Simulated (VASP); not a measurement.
Set up this calculation in VASP 6.6.1, as the native input.

* Task: relaxation of the atoms
* Functional: LDA
* Potentials or basis: VASP PAW LDA potentials, release 64 (V_sv, N, Al)
* Cutoff: 520 eV
* k mesh: 11 × 11 × 1
* Occupations: methfessel-paxton, width 0.1 eV
* Spin: no spin polarisation
* Dipole correction: yes
* Atoms held fixed (from 0): [0, 4]
* Further INCAR settings: ALGO = Fast; EDIFF = 1e-06; IBRION = 2; EDIFFG = -0.02; NSW = 90

The structure of AlVN (an interface model) lies in POSCAR:

```
AlVN
1.0
    2.8614914700      0.0000000000      0.0000000000
    0.0000000000      2.8614914700      0.0000000000
    0.0000000000      0.0000000000     25.8419413100
V N Al
4 4 4
Selective dynamics
Direct
    0.0000000000      0.0000000000      0.2321807000  F F F
    0.5000000000      0.5000000000      0.3104790000  T T T
    0.0000000000      0.0000000000      0.3887772900  T T T
    0.5000000000      0.5000000000      0.4670755900  T T T
    0.5000000000      0.5000000000      0.2321807000  F F F
    0.0000000000      0.0000000000      0.3104790000  T T T
    0.5000000000      0.5000000000      0.3887772900  T T T
    0.0000000000      0.0000000000      0.4670755900  T T T
    0.0000000000      0.0000000000      0.5405994800  T T T
    0.5000000000      0.5000000000      0.6163407000  T T T
    0.0000000000      0.0000000000      0.6920819200  T T T
    0.5000000000      0.5000000000      0.7678193000  T T T
```

The cell was built by a generator and needn't be a form met in nature.

These files were run (other wordings do the same):

INCAR

```
PREC = Accurate
ENCUT = 520
EDIFF = 1E-6
ISMEAR = 1
SIGMA = 0.1
LREAL = False
LASPH = True
NELM = 120
ALGO = Fast
ISIF = 2
LWAVE = False
LCHARG = False
LDIPOL = True
IDIPOL = 3
DIPOL = 0.5 0.5 0.451
GGA = CA
IBRION = 2
NSW = 90
EDIFFG = -0.02
KPAR = 4
```

KPOINTS

```
Automatic mesh
0
Gamma
  11 11 1
```

Potentials or basis: VASP PAW LDA potentials, release 64 (V_sv, N, Al).

Launch:

```bash
$ cat potpaw_LDA.64/V_sv/POTCAR potpaw_LDA.64/N/POTCAR potpaw_LDA.64/Al/POTCAR > POTCAR
$ mpirun -np 4 vasp_std > vasp.out
```

It gave:

```yaml
Energy_gained_by_relaxing: 25.9 meV/atom
Ionic_steps: 24
Band_gap_on_the_k_mesh: none (metal or under the smearing width)
```

Caveat: the run has no spin polarisation.

Wall time 13 min on 4 MPI ranks on Intel(R) Xeon(R) 6975P-C (Granite Rapids) (shared host), peak memory 0.37 GiB a rank.
